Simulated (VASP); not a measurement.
# ScPt3 (Pm-3m) in VASP: a series of runs

The runs below take ScPt3 through relaxation of cell and atoms, with r2SCAN.

All numbers are computed with VASP 6.6.1; they aren't measurements. Logs are shortened: lines on timing, memory, paths and dates and some standing lists are left out, and cuts for length are marked.

## Step 1: The cell of the first run

Symmetry: Pm-3m, No. 221, cubic system. The conventional cell has a = 3.820 Å, b = 3.820 Å, c = 3.820 Å, α = 90.00°, β = 90.00°, γ = 90.00°. Sc (site symmetry m-3m) has 12 Pt at 2.70 Å within 3.6 Å. Pt (site symmetry 4/mmm) has 4 Sc at 2.70 Å and 8 Pt at 2.70 Å within 3.6 Å.

## Step 2: Relaxation of cell and atoms, r2SCAN

POSCAR

```
ScPt3
1.0
    3.8200000000      0.0000000000      0.0000000000
    0.0000000000      3.8200000000      0.0000000000
    0.0000000000      0.0000000000      3.8200000000
Sc Pt
1 3
Direct
    0.0000000000      0.0000000000      0.0000000000
    0.0000000000      0.5000000000      0.5000000000
    0.5000000000      0.0000000000      0.5000000000
    0.5000000000      0.5000000000      0.0000000000
```

INCAR.step1

```
PREC = Accurate
ENCUT = 600
ISMEAR = -1
SIGMA = 0.05
LREAL = F
LASPH = T
NELM = 80
GGA = PE
ALGO = Normal
EDIFF = 1E-4
LWAVE = T
LCHARG = F
```

INCAR.step2

```
PREC = Accurate
ENCUT = 600
EDIFF = 1E-6
ISMEAR = -1
SIGMA = 0.05
LREAL = F
LASPH = T
NELM = 80
ALGO = Normal
ISIF = 3
LWAVE = F
LCHARG = F
METAGGA = R2SCAN
LMIXTAU = T
IBRION = 2
NSW = 80
EDIFFG = -0.02
ISTART = 1
```

KPOINTS

```
regular mesh
0
Gamma
  6 6 6
```

Potentials or basis: VASP PAW PBE potentials, release 64 (Sc_sv, Pt).

On the command line:

```sh
> cat potpaw_PBE.64/Sc_sv/POTCAR potpaw_PBE.64/Pt/POTCAR > POTCAR
> cp INCAR.step1 INCAR
> mpirun -np 1 vasp_std > vasp.out
> cp INCAR.step2 INCAR
> mpirun -np 1 vasp_std > vasp.out
```

OUTCAR:

```text
PREC = Accurate
   ENCUT = 600
   EDIFF = 1E-6
   ISMEAR = -1
   LREAL = F
   LASPH = T
   NELM = 80
   ISIF = 3
   METAGGA = R2SCAN
   IBRION = 2
   NSW = 80
   EDIFFG = -0.02
   ISTART = 1

 ion  position               nearest neighbor table
   1  0.000  0.000  0.000-   2 2.70   3 2.70   4 2.70   2 2.70   3 2.70   2 2.70   4 2.70   2 2.70
                             3 2.70   4 2.70   3 2.70   4 2.70
   2  0.000  0.500  0.500-   1 2.70   3 2.70   4 2.70   1 2.70   4 2.70   1 2.70   3 2.70   1 2.70
                             3 2.70   4 2.70   4 2.70   3 2.70
   3  0.500  0.000  0.500-   1 2.70   2 2.70   4 2.70   1 2.70   4 2.70   2 2.70   4 2.70   4 2.70
                             1 2.70   2 2.70   1 2.70   2 2.70
   4  0.500  0.500  0.000-   1 2.70   2 2.70   3 2.70   2 2.70   3 2.70   1 2.70   3 2.70   3 2.70
                             1 2.70   2 2.70   2 2.70   1 2.70

  LATTYP: Found a simple cubic cell.
 ALAT       =     3.8200000000

  Lattice vectors:

 A1 = (   3.8200000000,   0.0000000000,   0.0000000000)
 A2 = (   0.0000000000,   3.8200000000,   0.0000000000)
 A3 = (   0.0000000000,   0.0000000000,   3.8200000000)

Analysis of symmetry for initial positions (statically):
=====================================================================
 Subroutine PRICEL returns:
 Original cell was already a primitive cell.

 Routine SETGRP: Setting up the symmetry group for a
 simple cubic supercell.

 Subroutine GETGRP returns: Found 48 space group operations
 (whereof 48 operations were pure point group operations)
 out of a pool of 48 trial point group operations.

The static configuration has the point symmetry O_h .

Analysis of symmetry for dynamics (positions and initial velocities):
=====================================================================
 Subroutine PRICEL returns:
 Original cell was already a primitive cell.

 Routine SETGRP: Setting up the symmetry group for a
 simple cubic supercell.

 Subroutine GETGRP returns: Found 48 space group operations
 (whereof 48 operations were pure point group operations)
 out of a pool of 48 trial point group operations.

The dynamic configuration has the point symmetry O_h .

 Subroutine INISYM returns: Found 48 space group operations
 (whereof 48 operations are pure point group operations),
 and found     1 'primitive' translations

----------------------------------------------------------------------------------------

                                     Primitive cell

  volume of cell :      55.7430

  direct lattice vectors                    reciprocal lattice vectors
     3.820000000  0.000000000  0.000000000     0.261780105  0.000000000  0.000000000
     0.000000000  3.820000000  0.000000000     0.000000000  0.261780105  0.000000000
     0.000000000  0.000000000  3.820000000     0.000000000  0.000000000  0.261780105

  length of vectors
     3.820000000  3.820000000  3.820000000     0.261780105  0.261780105  0.261780105
[... 70 lines left out ...]
 SYSTEM =  unknown system
   PREC   = accura    normal or accurate (medium, high low for compatibility)
   ISTART =      1    job   : 0-new  1-cont  2-samecut
   ICHARG =      0    charge: 1-file 2-atom 10-const
   ISPIN  =      1    spin polarized calculation?
   LNONCOLLINEAR =      F non collinear calculations
   LSORBIT =      F    spin-orbit coupling
   LASPH  =      T    aspherical Exc in radial PAW
   ENCUT  =  600.0 eV  44.10 Ry    6.64 a.u.   7.63  7.63  7.63*2*pi/ulx,y,z
   NELM   =     80;   NELMIN=  2; NELMDL=  0     # of ELM steps
   EDIFF  = 0.1E-05   stopping-criterion for ELM
   LREAL  =      F    real-space projection
   EDIFFG = -.2E-01   stopping-criterion for IOM
   NSW    =     80    number of steps for IOM
   IBRION =      2    ionic relax: 0-MD 1-quasi-New 2-CG
   NFREE  =      1    steps in history (QN), initial steepest desc. (CG)
   ISIF   =      3    stress and relaxation
   ISYM   =      2    0-nonsym 1-usesym 2-fastsym
   POTIM  = 0.5000    time-step for ionic-motion
   TEBEG  =    0.0;   TEEND  =   0.0 temperature during run
   PSTRESS=    0.0 pullay stress
   NELECT =      41.0000    total number of electrons
   NUPDOWN=      -1.0000    fix difference up-down
   EMIN   =  10.00;   EMAX   =-10.00  energy-range for DOS
   EFERMI =   0.00;   METHOD = LEGACY
   ISMEAR =    -1;   SIGMA  =   0.05  broadening in eV -4-tet -1-fermi 0-gaus
   EFERMI_NEDOS =   21; number of points for ismear=-14 and -15
   IALGO  =     38    algorithm
   IMIX   =      4    mixing-type and parameters
     AMIX     =   0.40;   BMIX     =  1.00
     AMIX_MAG =   1.60;   BMIX_MAG =  1.00
  volume/ion in A,a.u.               =      13.94        94.04
  Fermi-wavevector in a.u.,A,eV,Ry     =   1.477767  2.792575 29.712356  2.183797
  Thomas-Fermi vector in A             =   2.592131
   LORBIT       =      0    0 simple, 1 ext, 2 COOP (PROOUT), +10 PAW based schemes
   METAGGA = R2SCAN    functional components
   LHFCALC =     F    Hartree Fock is set to
   AEXX    =    0.0000 exact exchange contribution
   IVDW    =     0    specifies the selected vdW correction
   LEPSILON=     F    determine dielectric tensor
   LRPA    =     F    only Hartree local field effects (RPA)
 conjugate gradient relaxation of ions
 non-spin polarized calculation
  energy-cutoff  :      600.00
  volume of cell :       55.74
 maximum number of plane-waves:      1881
 NGX is ok and might be reduce to    32
   NGX = 15   NGY = 15   NGZ = 15

--------------------------------------- Ionic step        1  -------------------------------------------

 number of electron      41.0000009 magnetization

 Free energy of the ion-electron system (eV)
  ---------------------------------------------------
  ext. energy  EPLUGINS =         0.00000000
  ---------------------------------------------------
  free energy    TOTEN  =      -169.60344817 eV

  energy without entropy =     -169.58317855  energy(sigma->0) =     -169.59331336

 E-fermi :  11.3627     XC(G=0): -14.7679

 val. band max:       11.3371654265   @ k =   0.5000   0.3333   0.3333
 cond. band min:      11.4115713812   @ k =   0.0000   0.0000   0.0000
 fundamental gap:      0.0744059547
 Fermi energy:        11.3626970542

 k-point     1 :       0.0000    0.0000    0.0000
  band No.  band energies     occupation
      1     -39.4654      2.00000
      2     -17.2181      2.00000
      3     -17.2181      2.00000
      4     -17.2181      2.00000
      5       0.9224      2.00000
      6       3.7058      2.00000
[... 680 lines left out ...]
--------------------------------------- Ionic step        5  -------------------------------------------

 number of electron      41.0000009 magnetization

 Free energy of the ion-electron system (eV)
  ---------------------------------------------------
  ext. energy  EPLUGINS =         0.00000000
  ---------------------------------------------------
  free energy    TOTEN  =      -170.37563415 eV

  energy without entropy =     -170.34794185  energy(sigma->0) =     -170.36178800

 E-fermi :   9.2808     XC(G=0): -13.9287

 val. band max:        9.2692169539   @ k =   0.0000   0.0000   0.0000
 cond. band min:       9.3060456804   @ k =   0.3333   0.1667   0.1667
 fundamental gap:      0.0368287266
 Fermi energy:         9.2808335198

 k-point     1 :       0.0000    0.0000    0.0000
  band No.  band energies     occupation
      1     -41.8937      2.00000
      2     -19.5744      2.00000
      3     -19.5744      2.00000
      4     -19.5744      2.00000
      5       0.0176      2.00000
      6       2.9153      2.00000
[... 560 lines left out ...]
  FREE ENERGIE OF THE ION-ELECTRON SYSTEM (eV)
  ---------------------------------------------------
  free  energy   TOTEN  =      -170.3756341502 eV

  energy  without entropy=     -170.3479418481  energy(sigma->0) =     -170.36178800

 reached required accuracy - stopping structural energy minimisation
```

It took 3.3 min on 1 thread of Intel Xeon 6975P-C (Granite Rapids), shared host; peak memory 0.21 GiB.

What came out:

```
Free energy                           : -170.3756 eV
Relaxed volume                        : 15.80 Å³/atom
Relaxed cell                          : a = 3.983 Å, b = 3.983 Å, c = 3.983 Å, α = 90.00°, β = 90.00°, γ = 90.00°
Space group after relaxing (to 0.1 Å) : Pm-3m (No. 221)
Pressure after relaxing               : 0.0 GPa
Band gap on the k mesh                : zero (an odd number of electrons rules out a gap without spin polarisation)
```

Final structure:
```cif
data_structure
_symmetry_space_group_name_H-M 'P 1'
_symmetry_Int_Tables_number 1
_cell_length_a 3.9831
_cell_length_b 3.9831
_cell_length_c 3.9831
_cell_angle_alpha 90.000
_cell_angle_beta 90.000
_cell_angle_gamma 90.000
_cell_volume 63.19
loop_
_atom_site_label
_atom_site_type_symbol
_atom_site_fract_x
_atom_site_fract_y
_atom_site_fract_z
_atom_site_occupancy
Sc1 Sc 0.00000 0.00000 0.00000 1
Pt1 Pt 0.00000 0.50000 0.50000 1
Pt2 Pt 0.50000 0.00000 0.50000 1
Pt3 Pt 0.50000 0.50000 0.00000 1
```

Caveat: the PAW data sets were made with another functional, which shifts forces and pressure a little; spin-orbit coupling is left out, which moves the levels of the heavy elements.

## Step 3: Relaxation of cell and atoms, r2SCAN

This run uses another cell than the first one, of 15.74 Å³/atom.

POSCAR

```
ScPt3
1.0
    3.9780149444      0.0000000000      0.0000000000
    0.0000000000      3.9780149444      0.0000000000
    0.0000000000      0.0000000000      3.9780149444
Sc Pt
1 3
Direct
    0.0000000000      0.0000000000      0.0000000000
    0.0000000000      0.5000000000      0.5000000000
    0.5000000000      0.0000000000      0.5000000000
    0.5000000000      0.5000000000      0.0000000000
```

INCAR.step1

```
PREC     = Accurate       # precision mode
ENCUT    = 600            # plane-wave cutoff, eV
ISMEAR   = -1             # smearing method
SIGMA    = 0.05           # smearing width, eV
LREAL    = F              # projectors in reciprocal space
LASPH    = T              # aspherical terms in the spheres
NELM     = 80             # most SCF steps
GGA      = PE             # functional
ALGO     = Normal         # electronic algorithm
EDIFF    = 1E-4           # SCF threshold, eV
LWAVE    = T              # write WAVECAR
LCHARG   = F              # write CHGCAR
```

INCAR.step2

```
PREC     = Accurate       # precision mode
ENCUT    = 600            # plane-wave cutoff, eV
EDIFF    = 1E-6           # SCF threshold, eV
ISMEAR   = -1             # smearing method
SIGMA    = 0.05           # smearing width, eV
LREAL    = F              # projectors in reciprocal space
LASPH    = T              # aspherical terms in the spheres
NELM     = 80             # most SCF steps
ALGO     = Normal         # electronic algorithm
ISIF     = 3              # what is computed and relaxed
LWAVE    = F              # write WAVECAR
LCHARG   = F              # write CHGCAR
METAGGA  = R2SCAN         # meta-GGA
LMIXTAU  = T            
IBRION   = 2              # ionic algorithm
NSW      = 80             # ionic steps
EDIFFG   = -0.02          # ionic threshold
ISTART   = 1
```

KPOINTS

```
Automatic mesh
0
Gamma
  6 6 6
```

Potentials or basis: VASP PAW PBE potentials, release 64 (Sc_sv, Pt).

On the command line:

```sh
> cat potpaw_PBE.64/Sc_sv/POTCAR potpaw_PBE.64/Pt/POTCAR > POTCAR
> cp INCAR.step1 INCAR
> mpirun -np 1 vasp_std > vasp.out
> cp INCAR.step2 INCAR
> mpirun -np 1 vasp_std > vasp.out
```

Run time: 1.8 min. Hardware: 1 thread of Intel Xeon 6975P-C (Granite Rapids), shared host; peak memory 0.21 GiB.

Results (log left out):

| Property | Result |
| --- | --- |
| Free energy | -170.3778 eV |
| Relaxed volume | 15.80 Å³/atom |
| Relaxed cell | a = 3.983 Å, b = 3.983 Å, c = 3.983 Å, α = 90.00°, β = 90.00°, γ = 90.00° |
| Space group after relaxing (to 0.1 Å) | Pm-3m (No. 221) |
| Energy gained by relaxing | 0.2 meV/atom |
| Ionic steps | 3 |
| Pressure after relaxing | 0.0 GPa |
| Band gap on the k mesh | zero (an odd number of electrons rules out a gap without spin polarisation) |

The path:
| step | energy change (eV) | largest force (eV/Å) | pressure (GPa) | volume (Å³) |
| --- | --- | --- | --- | --- |
| 1 | 0.0000 | 0.0000 | 0.90 | 62.95 |
| 2 | 0.0026 | 0.0000 | -1.85 | 63.76 |
| 3 | -0.0007 | 0.0000 | 0.01 | 63.20 |

Final structure:
```cif
data_structure
_symmetry_space_group_name_H-M 'P 1'
_symmetry_Int_Tables_number 1
_cell_length_a 3.9833
_cell_length_b 3.9833
_cell_length_c 3.9833
_cell_angle_alpha 90.000
_cell_angle_beta 90.000
_cell_angle_gamma 90.000
_cell_volume 63.20
loop_
_atom_site_label
_atom_site_type_symbol
_atom_site_fract_x
_atom_site_fract_y
_atom_site_fract_z
_atom_site_occupancy
Sc1 Sc 0.00000 0.00000 0.00000 1
Pt1 Pt 0.00000 0.50000 0.50000 1
Pt2 Pt 0.50000 0.00000 0.50000 1
Pt3 Pt 0.50000 0.50000 0.00000 1
```

Levels at points of the mesh, in eV from the Fermi level:
| k point | band 17 | band 18 | band 19 | band 20 | band 21 | band 22 | band 23 | band 24 |
| --- | --- | --- | --- | --- | --- | --- | --- | --- |
| (0.00, 0.00, 0.00) | -0.01 | 0.55 | 0.55 | 0.55 | 2.57 | 2.57 | 2.57 | 3.53 |
| (0.50, 0.00, 0.00) | -2.01 | -2.01 | -2.00 | -0.86 | 0.55 | 1.91 | 1.91 | 2.91 |
| (0.50, 0.50, 0.00) | -2.46 | -2.46 | -1.72 | -1.60 | -1.00 | 2.04 | 2.04 | 2.52 |
| (0.50, 0.50, 0.50) | -0.11 | 0.08 | 0.08 | 0.08 | 0.46 | 0.46 | 0.46 | 2.78 |

Caveat: the PAW data sets were made with another functional, which shifts forces and pressure a little; spin-orbit coupling is left out, which moves the levels of the heavy elements.
